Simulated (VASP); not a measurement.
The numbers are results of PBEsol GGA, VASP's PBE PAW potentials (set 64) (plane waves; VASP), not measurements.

Input for VASP

INCAR:
```
# general
SYSTEM   =  MnAs
PREC     =  Accurate
ENCUT    =  400   # plane-wave cut-off (eV)
LREAL    =  F   # projection in real space or not
LASPH    =  T   # aspherical one-centre terms
ICHARG   =  11   # fixed density

# electronic loop
EDIFF    =  1E-7   # SCF stop (eV)
NELM     =  100   # most electronic steps
ALGO     =  Normal   # blocked Davidson
LMAXMIX  =  4   # l cut-off of mixed one-centre charges

# smearing
ISMEAR   =  0
SIGMA    =  0.05   # width (eV)

# functional
GGA      =  PS   # PBEsol

# spin
ISPIN    =  2   # spin-polarised
MAGMOM   =  2.4 2.4 -0.1 -0.1

# output
LWAVE    =  F
LCHARG   =  F
LORBIT   =  11
```

**POSCAR**
```
MnAs
1
    1.7858695866    -3.0932164180    -0.0000000000
    1.7858695866     3.0932164180     0.0000000000
    0.0000000000    -0.0000000000     5.3042847323
Mn As
2 2
Direct
  0.0000000000   0.0000000000   0.5000000000
  0.0000000000   0.0000000000   0.0000000000
  0.3333330000   0.6666670000   0.2500000000
  0.6666670000   0.3333330000   0.7500000000
```

### KPOINTS
```
k-points along high-symmetry lines
10
Line-mode
Reciprocal
  0.000000   0.000000   0.000000 ! GAMMA
  0.000000   0.500000   0.000000 ! M

  0.000000   0.500000   0.000000 ! M
 -0.333333   0.666667   0.000000 ! K

 -0.333333   0.666667   0.000000 ! K
  0.000000   0.000000   0.000000 ! GAMMA

  0.000000   0.000000   0.000000 ! GAMMA
  0.000000   0.000000   0.500000 ! A

  0.000000   0.000000   0.500000 ! A
  0.000000   0.500000   0.500000 ! L

  0.000000   0.500000   0.500000 ! L
 -0.333333   0.666667   0.500000 ! H

 -0.333333   0.666667   0.500000 ! H
  0.000000   0.000000   0.500000 ! A

  0.000000   0.500000   0.500000 ! L
  0.000000   0.500000   0.000000 ! M

 -0.333333   0.666667   0.500000 ! H
 -0.333333   0.666667   0.000000 ! K
```

POTCAR, in this order: Mn_pv As (PBE.64 set). Program: vasp_std. Read from the step before: CHGCAR.

Output of the run:

### OUTCAR
```
 ion  position               nearest neighbor table
   1  0.000  0.000  0.500-   3 2.45   4 2.45   4 2.45   3 2.45   4 2.45   3 2.45   2 2.65   2 2.65
  LATTYP: Found a hexagonal cell.
 ALAT       =     3.5717387907
 C/A-ratio  =     1.4850707297
 Subroutine PRICEL returns:
 Original cell was already a primitive cell.
 Subroutine GETGRP returns: Found 24 space group operations
The static configuration has the point symmetry D_3d.
 The point group associated with its full space group is D_6h.
The dynamic configuration has the point symmetry D_3d.
The overall configuration has the point symmetry D_3d.
 Subroutine INISYM returns: Found 24 space group operations
   k-points           NKPTS =     90   k-points in BZ     NKDIM =     90   number of bands    NBANDS=     24
   number of dos      NEDOS =    301   number of ions     NIONS =      4
   total plane-waves  NPLWV =  20736
   dimension x,y,z NGX =    24 NGY =   24 NGZ =   36
   dimension x,y,z NGXF=    48 NGYF=   48 NGZF=   72
   ions per type =               2   2
   PREC   = accura    normal or accurate (medium, high low for compatibility)
   ISTART =      0    job   : 0-new  1-cont  2-samecut
   ICHARG =     11    charge: 1-file 2-atom 10-const
   ISPIN  =      2    spin polarized calculation?
   LNONCOLLINEAR =      F non collinear calculations
   LSORBIT =      F    spin-orbit coupling
...
```

File OSZICAR:
```
       N       E                     dE             d eps       ncg     rms          rms(c)
DAV:   1     0.291486828009E+03    0.29149E+03   -0.17963E+04  9712   0.139E+03
DAV:   2    -0.155561303404E+02   -0.30704E+03   -0.29768E+03  8992   0.406E+02
DAV:   3    -0.298854459820E+02   -0.14329E+02   -0.13959E+02 10512   0.964E+01
DAV:   4    -0.301276378137E+02   -0.24219E+00   -0.24181E+00  9032   0.120E+01
DAV:   5    -0.301313201185E+02   -0.36823E-02   -0.36821E-02 10128   0.165E+00
DAV:   6    -0.301314345797E+02   -0.11446E-03   -0.11446E-03  9224   0.280E-01
DAV:   7    -0.301314392527E+02   -0.46730E-05   -0.46721E-05 10256   0.542E-02
DAV:   8    -0.301314394684E+02   -0.21570E-06   -0.21686E-06  8400   0.113E-02
DAV:   9    -0.301314394794E+02   -0.10998E-07   -0.10426E-07  6216   0.248E-03
   1 F= -.30131439E+02 E0= -.30128462E+02  d E =-.595590E-02  mag=     4.8216
```

**OUTCAR**
```



 magnetization (x)

# of ion       s       p       d       tot
------------------------------------------
    1        0.031   0.021   2.356   2.407
    2        0.031   0.021   2.356   2.407
    3        0.001  -0.091   0.006  -0.084
    4        0.001  -0.091   0.006  -0.084
--------------------------------------------------
tot          0.063  -0.140   4.723   4.647
```
(Selected blocks of OUTCAR.)

File OUTCAR:
```
 val. band max:        8.1957673371   @ k =  -0.1111   0.2222   0.5000

 cond. band min:       8.2095174830   @ k =  -0.3333   0.6667   0.4444



 spin component 1

 k-point     1 :       0.0000    0.0000    0.0000
  band No.  band energies     occupation
      1     -41.0723      1.00000
      2     -41.0723      1.00000
      3     -41.0502      1.00000
      4     -41.0502      1.00000
      5     -40.9619      1.00000
      6     -40.7498      1.00000
      7      -5.9288      1.00000
      8      -2.5870      1.00000
      9       1.1066      1.00000
     10       3.6890      1.00000
     11       3.6890      1.00000
     12       4.7010      1.00000
     13       5.3746      1.00000
     14       5.3746      1.00000
     15       5.7697      1.00000
     16       5.7697      1.00000
     17       6.9616      1.00000
     18       6.9616      1.00000
     19       8.7542      0.00000
     20       8.9528      0.00000
     21       8.9528      0.00000
     22      10.3928      0.00000
     23      11.9606      0.00000
     24      11.9606      0.00000

 k-point     2 :       0.0000    0.0556    0.0000
  band No.  band energies     occupation
      1     -41.0724      1.00000
      2     -41.0723      1.00000
      3     -41.0504      1.00000
      4     -41.0501      1.00000
      5     -40.9619      1.00000
      6     -40.7495      1.00000
      7      -5.8854      1.00000
      8      -2.5837      1.00000
      9       1.1572      1.00000
     10       3.6780      1.00000
     11       3.7021      1.00000
     12       4.6908      1.00000
     13       5.3252      1.00000
     14       5.3488      1.00000
     15       5.7184      1.00000
     16       5.7882      1.00000
     17       6.9427      1.00000
     18       6.9602      1.00000
     19       8.7188      0.00000
     20       8.7417      0.00000
     21       8.8955      0.00000
     22      10.4619      0.00000
     23      11.3872      0.00000
...
```

The density is held fixed in this step, so its total energy and stress have no physical meaning. The Fermi level, occupations and moments come from the k-points of the path only, not from a full mesh. The run is a metal: the "val. band max" and "cond. band min" are just the levels next to the Fermi level on this path, not the edges of a gap.

The compound is MnAs in the NiAs type structure. It was run as a ferromagnet and relaxed first, which changed the volume by -14 %. This PBEsol cell is much smaller than that of real ferromagnetic MnAs, and its Mn moments are lower.
